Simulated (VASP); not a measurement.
Level of theory: PBE GGA, VASP's PBE PAW potentials (set 64) (plane waves; VASP 6.6.1).

The input files of a VASP run:

INCAR:
```
# general
SYSTEM     = Cd31Te32
PREC       = Normal
ENCUT      = 400
LREAL      = Auto
LASPH      = T
ISYM       = 0
NELECT     = 566.0

# electronic loop
EDIFF      = 1E-6
NELM       = 100
NELMIN     = 4
ALGO       = Fast
LMAXMIX    = 4

# smearing
ISMEAR     = 0
SIGMA      = 0.05

# functional
GGA        = PE

# spin
ISPIN      = 2
MAGMOM     = 63*0.0317
NUPDOWN    = 2

# output
LWAVE      = T
LCHARG     = F
LORBIT     = 11

# other
LHYPERFINE = T
```

**KPOINTS**
```
Regular mesh
0
gamma
  1 1 1
```

**POSCAR**
```
Cd31Te32
13.2498870
  1.0000000274   0.0000000000   0.0000000000
  0.0000000000   1.0000000274   0.0000000000
  0.0000000000   0.0000000000   1.0000000274
Cd Te
31 32
direct
  0.5001222697   0.0007603897   0.0003744986
  0.7490788318   0.2509013413   0.9990438861
  0.7489476955   0.9989155401   0.2513008204
  0.0001197156   0.0001182158   0.0002489669
  0.2511738464   0.2511298057   0.0013761069
  0.4999429611   0.5000915042   0.0003361155
  0.7489831652   0.7490388312   0.0010904513
  0.2512521549   0.0014624093   0.2513360435
  0.5068942033   0.2556149029   0.2556040398
  0.7447741017   0.4933408339   0.2553102527
  0.4999924382   0.0001087120   0.5001040216
  0.7448526039   0.2552348600   0.4933985458
  0.7487713209   0.0010593386   0.7489189463
  0.0000333791   0.4999637409   0.0003772341
  0.2510224480   0.7492761236   0.9989326988
  0.0013215913   0.2511391963   0.2511834253
  0.2550380434   0.5064938925   0.2550442432
  0.4932544473   0.7450090459   0.2550583771
  0.9998299742   0.0003072999   0.5002559032
  0.2552470296   0.2553339540   0.5068353489
  0.7449049398   0.7447662565   0.5067572948
  0.2511742425   0.9989903321   0.7489454874
  0.4931884132   0.2553791042   0.7447613887
  0.7450336986   0.5063870677   0.7451163491
  0.9989868799   0.7492116293   0.2511333550
  0.0000534989   0.5001461115   0.5000173868
  0.2551219847   0.7449502769   0.4932050762
  0.9989898600   0.2510332613   0.7491625624
  0.2550511813   0.4933319371   0.7449939412
  0.5068344269   0.7449547877   0.7451820359
  0.0010004031   0.7489790209   0.7490345002
  0.6252710007   0.1254654930   0.1255884229
  0.8747393283   0.3748188587   0.1253594400
  0.8747937127   0.1253735866   0.3749042155
  0.1251901773   0.1252350456   0.1252171450
  0.3753216114   0.3752188722   0.1270603365
  0.6248343227   0.6248567170   0.1270011905
  0.8748646228   0.8749867691   0.1251958630
  0.3755128782   0.1270801220   0.3755439152
  0.6154290678   0.3848657891   0.3848861431
  0.8733090287   0.6247553588   0.3752653598
  0.6246371356   0.1269873141   0.6247170161
  0.8733191423   0.3753015726   0.6247716632
  0.8748581579   0.1250525095   0.8749152901
  0.1252875281   0.6252283442   0.1252733945
  0.3748362348   0.8750722483   0.1252588293
  0.1269225264   0.3753316749   0.3753763479
  0.3842384802   0.6155213873   0.3842236344
  0.6245608163   0.8732131472   0.3754531468
  0.1252884071   0.1253490517   0.6251838264
  0.3845337819   0.3847232265   0.6153668652
  0.6157036300   0.6155599958   0.6157140995
  0.8747616214   0.8748304763   0.6251872173
  0.3749039039   0.1253983457   0.8748260867
  0.6246181194   0.3752112703   0.8734614146
  0.8747793510   0.6250602773   0.8748522625
  0.1251920718   0.8751059807   0.3749268333
  0.1268251926   0.6247808841   0.6247674340
  0.3754229891   0.8731966594   0.6247414806
  0.1252978504   0.3748650986   0.8749636686
  0.3753228460   0.6246782780   0.8733050966
  0.6250557535   0.8749978879   0.8750052401
  0.1250799594   0.8750150347   0.8748788172
```

POTCAR, in this order: Cd Te (PBE.64 set). Program: vasp_gam. Read from the step before: WAVECAR.

What VASP printed:

### OSZICAR
```
       N       E                     dE             d eps       ncg     rms          rms(c)
DAV:   1    -0.144638040656E+03   -0.14464E+03   -0.31033E-05  1520   0.150E-02    0.106E-02
RMM:   2    -0.144638038072E+03    0.25836E-05   -0.86723E-06  1278   0.557E-03    0.433E-03
RMM:   3    -0.144638037483E+03    0.58911E-06   -0.24227E-06  1099   0.201E-03    0.363E-03
RMM:   4    -0.144638037409E+03    0.74484E-07   -0.49929E-07   833   0.908E-04
   1 F= -.14463804E+03 E0= -.14461876E+03  d E =-.385625E-01  mag=     2.0000
```

**OUTCAR**
```
------------------------ aborting loop because EDIFF is reached ----------------------------------------
  FORCE on cell =-STRESS in cart. coord.  units (eV):
  Direction    XX          YY          ZZ          XY          YZ          ZX
  --------------------------------------------------------------------------------------
  Total       11.1289451     11.0880867     11.0651887      0.1243273      0.0263832      0.0826045
  in kB        7.6652800      7.6371380      7.6213665      0.0856329      0.0181720      0.0568955
  external PRESSURE =       7.6412615 kB  Pullay stress =       0.0000000 kB
  volume of cell :     2326.14
      direct lattice vectors                 reciprocal lattice vectors
    13.249887363  0.000000000  0.000000000     0.075472340  0.000000000  0.000000000
     0.000000000 13.249887363  0.000000000     0.000000000  0.075472340  0.000000000
     0.000000000  0.000000000 13.249887363     0.000000000  0.000000000  0.075472340
 POSITION                                       TOTAL-FORCE (eV/Angst)
 -----------------------------------------------------------------------------------
      6.62656      0.01008      0.00496        -0.000008      0.000125      0.000858
      9.92521      3.32441     13.23722        -0.002702      0.004753      0.008456
      9.92347     13.23552      3.32971        -0.001933      0.008898     -0.000492
      0.00159      0.00157      0.00330        -0.004738     -0.002260     -0.006492
      3.32803      3.32744      0.01823         0.001625      0.003093     -0.018264
      6.62419      6.62616      0.00445         0.001788      0.002189     -0.001334
      9.92394      9.92468      0.01445        -0.002947     -0.002912     -0.012625
      3.32906      0.01938      3.33017         0.002011     -0.016450      0.002225
      6.71629      3.38687      3.38672        -0.010506     -0.001874      0.001714
      9.86817      6.53671      3.38283        -0.008777      0.002127      0.012201
      6.62484      0.00144      6.62632         0.001046     -0.000940      0.004012
      9.86921      3.38183      6.53748        -0.009718      0.012599      0.004039
      9.92114      0.01404      9.92309        -0.000646     -0.010972     -0.000005
      0.00044      6.62446      0.00500         0.000090      0.000557     -0.006452
      3.32602      9.92782     13.23575         0.004924     -0.014627      0.012522
      0.01751      3.32757      3.32815        -0.016138      0.005148     -0.000667
      3.37923      6.71099      3.37931         0.002151     -0.003043      0.004531
      6.53557      9.87129      3.37949         0.002789     -0.007533      0.009488
     13.24763      0.00407      6.62833         0.002893     -0.002319     -0.000947
      3.38199      3.38315      6.71551         0.009727      0.006169     -0.009267
      9.86991      9.86807      6.71448        -0.008229     -0.008485     -0.007699
      3.32803     13.23651      9.92344         0.002866      0.011208     -0.004947
      6.53469      3.38374      9.86800         0.011546      0.010428     -0.010207
      9.87161      6.70957      9.87271        -0.013325     -0.005145     -0.010388
     13.23646      9.92697      3.32749         0.012861     -0.003364      0.000292
      0.00071      6.62688      6.62517         0.000959      0.001722      0.002745
      3.38034      9.87051      6.53491         0.007939     -0.004728      0.007176
     13.23650      3.32616      9.92632         0.011391      0.003935     -0.001208
      3.37940      6.53659      9.87109         0.010725      0.004226     -0.009479
      6.71550      9.87057      9.87358        -0.009189     -0.010192     -0.016562
      0.01326      9.92389      9.92462        -0.012251     -0.005785     -0.001912
      8.28477      1.66240      1.66403        -0.007980      0.013945      0.016119
     11.59020      4.96631      1.66100        -0.002892      0.015199      0.007690
     11.59092      1.66119      4.96744        -0.006961      0.003146      0.012696
      1.65876      1.65935      1.65911        -0.004139     -0.009749     -0.003493
      4.97297      4.97161      1.68354         0.008976      0.007333      0.000340
      8.27898      8.27928      1.68275        -0.006853     -0.005745      0.001087
     11.59186     11.59348      1.65883         0.004313      0.001573     -0.006127
      4.97550      1.68380      4.97591        -0.000230      0.000150     -0.001471
      8.15437      5.09943      5.09970        -0.002999      0.010780      0.012635
     11.57125      8.27794      4.97222        -0.006238     -0.006636      0.008739
      8.27637      1.68257      8.27743        -0.001156      0.001644     -0.001203
     11.57138      4.97270      8.27815        -0.000512      0.004916     -0.009739
     11.59177      1.65693     11.59253         0.007246     -0.005357      0.003617
      1.66005      8.28421      1.65986         0.003234     -0.010318      0.004486
      4.96654     11.59461      1.65967         0.017840     -0.007190      0.003160
      1.68171      4.97310      4.97369        -0.001266      0.008546      0.010547
      5.09112      8.15559      5.09092         0.012525     -0.000554      0.010041
      8.27536     11.56998      4.97471        -0.000081     -0.001956      0.004713
      1.66006      1.66086      8.28362         0.006663      0.003411     -0.010677
      5.09503      5.09754      8.15354         0.003674      0.015227      0.004083
      8.15800      8.15610      8.15814        -0.009700     -0.009667      0.003371
     11.59049     11.59141      8.28366        -0.005259     -0.005012     -0.014534
      4.96743      1.66151     11.59135         0.010823      0.006041     -0.007578
      8.27612      4.97151     11.57327        -0.005841      0.011999     -0.003769
     11.59073      8.28198     11.59169         0.001263     -0.009736      0.001659
      1.65878     11.59506      4.96774         0.005770     -0.010952      0.017311
      1.68042      8.27828      8.27810         0.006561     -0.003328     -0.005607
      4.97431     11.56976      8.27775         0.001289     -0.004835     -0.006630
      1.66018      4.96692     11.59317        -0.000753      0.015122     -0.003585
      4.97299      8.27692     11.57119         0.003330     -0.001377      0.000714
      8.28192     11.59362     11.59372        -0.012772     -0.005385     -0.003457
      1.65730     11.59385     11.59205        -0.004096      0.002214      0.003552
 -----------------------------------------------------------------------------------
    total drift:                                0.007918      0.022670     -0.000841
  FREE ENERGIE OF THE ION-ELECTRON SYSTEM (eV)
  ---------------------------------------------------
  free  energy   TOTEN  =      -144.6380374085 eV

  energy  without entropy=     -144.5994749545  energy(sigma->0) =     -144.61875618

 total charge

# of ion       s       p       d       tot
------------------------------------------
    1        0.465   0.283   9.530  10.278
    2        0.465   0.284   9.530  10.279
    3        0.465   0.284   9.530  10.278
    4        0.466   0.284   9.530  10.280
    5        0.465   0.284   9.530  10.279
    6        0.464   0.282   9.530  10.276
    7        0.465   0.283   9.530  10.278
    8        0.465   0.284   9.530  10.278
    9        0.466   0.280   9.529  10.275
   10        0.466   0.280   9.529  10.275
   11        0.465   0.283   9.530  10.277
   12        0.466   0.280   9.529  10.275
   13        0.465   0.283   9.530  10.278
   14        0.465   0.283   9.530  10.278
   15        0.465   0.283   9.530  10.278
   16        0.465   0.284   9.530  10.279
   17        0.466   0.281   9.529  10.276
   18        0.466   0.280   9.529  10.275
   19        0.465   0.283   9.530  10.278
   20        0.466   0.280   9.529  10.275
   21        0.466   0.280   9.529  10.275
...
```
(Selected blocks of OUTCAR.)

**OUTCAR**
```
 val. band max:        2.3591749587   @ k =   0.0000   0.0000   0.0000

 cond. band min:       2.3902973389   @ k =   0.0000   0.0000   0.0000


 Fermi energy:         2.6158164887

 spin component 1

 k-point     1 :       0.0000    0.0000    0.0000
  band No.  band energies     occupation
      1      -9.1029      1.00000
      2      -8.8952      1.00000
      3      -8.8940      1.00000
      4      -8.8925      1.00000
      5      -8.8855      1.00000
      6      -8.8849      1.00000
      7      -8.8727      1.00000
      8      -8.8225      1.00000
      9      -8.8211      1.00000
     10      -8.8202      1.00000
     11      -8.7775      1.00000
     12      -8.7765      1.00000
     13      -8.7758      1.00000
     14      -8.7754      1.00000
     15      -8.7591      1.00000
     16      -8.7576      1.00000
     17      -8.7569      1.00000
     18      -8.7304      1.00000
     19      -8.7302      1.00000
     20      -8.6926      1.00000
     21      -8.6899      1.00000
     22      -8.6894      1.00000
     23      -8.6445      1.00000
     24      -8.6438      1.00000
     25      -8.6432      1.00000
     26      -8.6261      1.00000
     27      -8.6249      1.00000
     28      -8.6226      1.00000
     29      -8.4822      1.00000
     30      -8.3631      1.00000
     31      -8.3605      1.00000
     32      -8.3572      1.00000
     33      -6.4315      1.00000
     34      -6.4310      1.00000
     35      -6.4307      1.00000
     36      -6.4140      1.00000
     37      -6.4135      1.00000
     38      -6.4131      1.00000
     39      -6.3952      1.00000
     40      -6.3948      1.00000
     41      -6.3946      1.00000
     42      -6.3925      1.00000
     43      -6.3924      1.00000
     44      -6.3897      1.00000
     45      -6.3895      1.00000
     46      -6.3890      1.00000
     47      -6.3809      1.00000
     48      -6.3805      1.00000
     49      -6.3804      1.00000
...
```

The cell is charged, with a uniform compensating background.  The supercell is sampled at Γ alone, which is coarse: total energies, pressure and levels can be off, energies of defects by several tenths of an eV. Unless said otherwise, spin-orbit coupling is left out, though it shifts the bands of the heavy elements here.

The cell is a supercell with a defect, built from CdTe (zinc blende): vac_Cd, charge -2. NUPDOWN = 2 holds it in a triplet, which is an excited state: the ground state of this doubly negative vacancy is a closed-shell singlet. The energy, forces and levels are those of the triplet, and the small distance between the printed band edges isn't the band gap of CdTe.
